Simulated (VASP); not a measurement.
Here is the system:

```
CELL_PARAMETERS angstrom
      1.64299    -2.84574     0.00000
      1.64299     2.84574     0.00000
      0.00000     0.00000     5.30473
ATOMIC_POSITIONS crystal
  Zn 0.66667 0.33333 0.50125
  Zn 0.33333 0.66667 0.00125
  O  0.66667 0.33333 0.88075
  O  0.33333 0.66667 0.38075
```

The numbers are results of PBE GGA, VASP's PBE PAW potentials (set 64) (plane waves; VASP 6.6.1), not measurements. Numerical set-up: 600 eV cut-off, 12×12×6 Γ-centred mesh, Gaussian smearing of 0.050 eV, potentials Zn O.

Each row applies one change to this cell, which was relaxed at other settings and keeps the small stress of the first row; at a fixed cut-off the stress holds a Pulay part, so it need not integrate to ΔE exactly. Stress is in GPa, positive when the cell is compressed; gaps are those on the k-mesh, and 0.00 means metallic.

| change | ΔE (meV/atom) | σxx | σyy | σzz | largest shear component, with its sign (GPa) | gap (eV) |
|---|---|---|---|---|---|---|
| none | 0.0 | 0.04 | 0.04 | -0.16 | 0.00 | 0.72 |
| isotropic strain of +0.5 % with the ions relaxed | 0.8 | -1.94 | -1.94 | -1.94 | 0.00 | 0.70 |
| isotropic strain of -0.5 % with the ions relaxed | 1.4 | 1.95 | 1.95 | 1.92 | 0.00 | 0.74 |
| isotropic strain of +1.0 % with the ions relaxed | 3.8 | -3.68 | -3.68 | -3.67 | 0.00 | 0.67 |
| isotropic strain of -1.0 % with the ions relaxed | 5.2 | 4.10 | 4.10 | 4.06 | 0.00 | 0.76 |
| isotropic strain of +1.5 % with the ions relaxed | 8.8 | -5.30 | -5.30 | -5.28 | 0.00 | 0.65 |
| isotropic strain of -1.5 % with the ions relaxed | 11.5 | 6.42 | 6.42 | 6.37 | 0.00 | 0.79 |
| isotropic strain of +2.0 % with the ions relaxed | 15.8 | -6.81 | -6.81 | -6.76 | 0.00 | 0.63 |
| isotropic strain of -2.0 % with the ions relaxed | 20.4 | 8.90 | 8.90 | 8.85 | 0.00 | 0.81 |
| isotropic strain of +2.5 % with the ions relaxed | 24.6 | -8.20 | -8.20 | -8.14 | 0.00 | 0.61 |
| isotropic strain of -2.5 % with the ions relaxed | 32.1 | 11.56 | 11.56 | 11.50 | 0.00 | 0.83 |
| isotropic strain of +3.0 % with the ions relaxed | 35.1 | -9.49 | -9.49 | -9.42 | 0.00 | 0.58 |
| isotropic strain of -3.0 % with the ions relaxed | 46.6 | 14.40 | 14.40 | 14.35 | 0.00 | 0.85 |

Failed runs are left out, and for metals the shear rows, which the mesh's noise covers.

The compound is ZnO in the wurtzite structure.
